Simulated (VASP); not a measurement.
**free-standing square Ni monolayer, spacing 2.778 A: magnetic anisotropy**

Aim: the energy of free-standing square Ni monolayer, spacing 2.778 A with the moments along several directions.

Method: PBE, spin-polarised from a ferromagnetic start (one magnetic atom a cell); plane waves and PAW (Ni), in the first sound run; inputs show where later runs differ, in VASP 6.6.1.

This is a report of a sequence of runs, with most program output left out.

### 1. The structure

The cell holds 1 atom: 1 Ni. Cell: a = 2.778 Å, b = 2.778 Å, c = 14.000 Å, α = 90.0°, β = 90.0°, γ = 90.0°. model lattice. Vacuum lies along c.

Coordinates:

```cif
data_structure
_symmetry_space_group_name_H-M 'P 1'
_symmetry_Int_Tables_number 1
_cell_length_a 2.7780
_cell_length_b 2.7780
_cell_length_c 14.0000
_cell_angle_alpha 90.000
_cell_angle_beta 90.000
_cell_angle_gamma 90.000
_cell_volume 108.04
loop_
_atom_site_label
_atom_site_type_symbol
_atom_site_fract_x
_atom_site_fract_y
_atom_site_fract_z
_atom_site_occupancy
Ni1 Ni 0.00000 0.00000 0.50000 1
```

### 2. Collinear ground state

The anisotropy comes from spin-orbit coupling, which is added later on top of this collinear state; its density is saved here.

INCAR reads:

```
SYSTEM = Ni
PREC = Normal
ENCUT = 350
EDIFF = 1E-07
NELM = 150
ISMEAR = 1
SIGMA = 0.1
LREAL = .FALSE.
ALGO = Normal
GGA = PE
NBANDS = 11
ISPIN = 2
MAGMOM = 1
LMAXMIX = 4
LORBIT = 11
LWAVE = .FALSE.
LCHARG = .TRUE.
KPAR = 4
AMIX = 0.2
BMIX = 1E-04
AMIX_MAG = 0.8
BMIX_MAG = 1E-04
LASPH = .TRUE.
```

POSCAR reads:

```
Ni
1.0
    2.7780000000      0.0000000000      0.0000000000
    0.0000000000      2.7780000000      0.0000000000
    0.0000000000      0.0000000000     14.0000000000
Ni
1
Direct
    0.0000000000      0.0000000000      0.5000000000
```

KPOINTS reads:

```
Automatic mesh
0
Gamma
12 12 1
0 0 0
```

The projector-augmented-wave data sets are Ni (PBE family, release 64).

The run is started by

```bash
mpirun -np 4 vasp_std
```

Elapsed: 14 s, on 4 MPI ranks of AMD EPYC 7R43, shared host; peak memory 0.49 GiB; 52 s of CPU time.

The cell holds one magnetic atom, so no antiferromagnetic order fits into it.

This step gave:

| Item | Value |
| --- | --- |
| electronic cycles | 21 |
| electrons | 10 |
| free energy (TOTEN) | -3.081 eV |
| energy at zero smearing | -3.081 eV |
| Fermi energy | -3.408 eV |
| moment of the cell, from the last line of the log | 0.958 μB |
| metallic | yes |

Spin moment in the PAW sphere by atom:

| atom | spin moment in the PAW sphere (μB) |
| --- | --- |
| Ni1 | 0.995 |

Spin density in the ca plane at fractional y = 0.000, with atoms of Ni within 0.2 Å of it.

Values in units of 1e-1 e/Å³, 5 rows by 16 columns, each cell a mean:
```
0.0 0.0 0.0 0.0 0.0 0.0 0.0 3.4 5.5 0.0 0.0 0.0 0.0 0.0 0.0 0.0
0.0 0.0 0.0 0.0 0.0 0.0 0.0 0.2 0.2 0.0 0.0 0.0 0.0 0.0 0.0 0.0
0.0 0.0 0.0 0.0 0.0 0.0 0.0 0.0 0.0 0.0 0.0 0.0 0.0 0.0 0.0 0.0
0.0 0.0 0.0 0.0 0.0 0.0 0.0 0.8 1.1 0.0 0.0 0.0 0.0 0.0 0.0 0.0
0.0 0.0 0.0 0.0 0.0 0.0 0.0 4.7 8.1 0.0 0.0 0.0 0.0 0.0 0.0 0.0
```
Columns run along c (14.0 Å), rows up along a (2.8 Å). Atoms in or near the plane, at fractional coordinates: Ni at (0.50, 0.00).

Valence density in the ca plane at fractional y = 0.000, with atoms of Ni within 0.2 Å of it. It is the smooth field of the valence electrons, not physical close to the nuclei.

Ten steps, logarithmic in the rise over the least value, from '0' (0 e/Å³) to '9' (12 e/Å³), each cell a mean:
```
0000000000000000126897410000000000000000
0000000000000000013665210000000000000000
0000000000000000012232100000000000000000
0000000000000000001121100000000000000000
0000000000000000011222100000000000000000
0000000000000000012453210000000000000000
0000000000000000125786310000000000000000
0000000000000000136998520000000000000000
```
Columns run along c (14.0 Å), rows up along a (2.8 Å). Atoms in or near the plane, at fractional coordinates: Ni at (0.50, 0.00).

### 3. Spin-orbit coupling, axis 0×0×1

This step: PBE, spin-orbit coupling, spin-polarised from a ferromagnetic start (one magnetic atom a cell); plane waves and PAW (Ni) (VASP 6.6.1).

SAXIS turns the moments; symmetry is off, so that every direction uses the same k-points.

INCAR reads:

```
SYSTEM = Ni
PREC = Normal
ENCUT = 350
EDIFF = 1E-08
NELM = 150
ISMEAR = 1
SIGMA = 0.1
LREAL = .FALSE.
ALGO = Normal
GGA = PE
LNONCOLLINEAR = .TRUE.
MAGMOM = 0 0 0.995
NBANDS = 22
GGA_COMPAT = .FALSE.
LASPH = .TRUE.
LSORBIT = .TRUE.
LORBMOM = .TRUE.
ISYM = -1
LMAXMIX = 4
LORBIT = 11
LWAVE = .FALSE.
LCHARG = .FALSE.
KPAR = 4
AMIX = 0.2
BMIX = 1E-04
AMIX_MAG = 0.8
BMIX_MAG = 1E-04
SAXIS = 0 0 1
ICHARG = 11
ISIF = 0
```

POSCAR is that of step 2.

KPOINTS is that of step 2.

The run starts from files that an earlier step left in the folder.

The run is started by

```bash
mpirun -np 4 vasp_ncl
```

The job ended after 27 s (4 MPI ranks; peak memory 1.3 GiB).

Numbers from this step:

* electronic cycles: 8
* free energy (TOTEN): -3.094 eV
* energy at zero smearing: -3.094 eV
* Fermi energy: -3.399 eV
* moment of the cell, from the last line of the log: 0, 0, 0.9580 μB

Orbital moment by atom:

| atom | x (μB) | y (μB) | z (μB) | size |
| --- | --- | --- | --- | --- |
| Ni1 | 0.000 | 0.000 | 0.169 | 0.169 |

On-site spin-orbit energy by atom:

| atom | on-site spin-orbit energy (eV) |
| --- | --- |
| Ni1 | -0.0255 |

Spin moments are printed in the frame of SAXIS, so no table in Cartesian axes is made from them.

Energy at zero smearing: -3.09378 eV.

### 4. Spin-orbit coupling, axis 1×0×0

INCAR, as its differences from that of step 3:

```diff
@@ -27,3 +27,3 @@
 BMIX_MAG = 1E-04
-SAXIS = 0 0 1
+SAXIS = 1 0 0
 ICHARG = 11
```

POSCAR is that of step 3.

KPOINTS is that of step 3.

The run starts from files that an earlier step left in the folder.

The run is started by

```bash
mpirun -np 4 vasp_ncl
```

It took 31 s on 4 MPI ranks; peak memory 1.3 GiB; 2 min of CPU time.

Numbers from this step:

| Item | Value |
| --- | --- |
| free energy (TOTEN) | -3.095 eV |
| energy at zero smearing | -3.095 eV |
| Fermi energy | -3.400 eV |

Orbital moment by atom:

| atom | x (μB) | y (μB) | z (μB) | size |
| --- | --- | --- | --- | --- |
| Ni1 | 0.246 | 0.000 | 0.000 | 0.246 |

On-site spin-orbit energy by atom:

| atom | on-site spin-orbit energy (eV) |
| --- | --- |
| Ni1 | -0.0278 |

Spin moments are printed in the frame of SAXIS, so no table in Cartesian axes is made from them.

Energy at zero smearing: -3.09508 eV.

### 5. Summary

This step: magnetic anisotropy, PBE with spin-orbit coupling; plane waves and PAW (VASP 6.6.1).

Derived from the runs above.

This step gave:

```yaml
anisotropy_energy: 1.306 meV/magnetic atom
```

Anisotropy, by row:

| axis (Cartesian) | energy above the easiest (meV/magnetic atom) | orbital moment of the cell (μB) | sum of on-site spin-orbit energies (eV) |
| --- | --- | --- | --- |
| 0 0 1 | 1.306 | 0.169 | -0.02553 |
| 1 0 0 | 0 | 0.246 | -0.02784 |

### 6. Summary of results

```
anisotropy energy : 1.31 meV/magnetic atom
```

What this shows: The directions run span 1.306 meV a magnetic atom. The easiest of the directions run is (1 0 0). In a metal this k mesh leaves noise of 0.1 meV or more, so only larger differences count. Spin moments are printed in the frame of SAXIS, whose z axis is the direction run. The density was held from the collinear run (force theorem), which is less safe where spin-orbit coupling is strong.

[Lines on the potential files, build, host, timing and source positions are cut from VASP's logs without a mark.]

[Logs are printed without paths, hosts, clocks, repeated set-up lines and the standing remarks that a program may print on its own settings, such as how far it seeks lower states.]

[Hosts, paths, dates, database ids (printed as entryN), source tags and the programs' standing remarks are cut or masked in the printed files.]

[Runs that stopped without an error message from VASP are left out.]

[In band tables of VASP the shares of atoms and orbitals are scaled to a sum of 1 inside the atoms' spheres.]
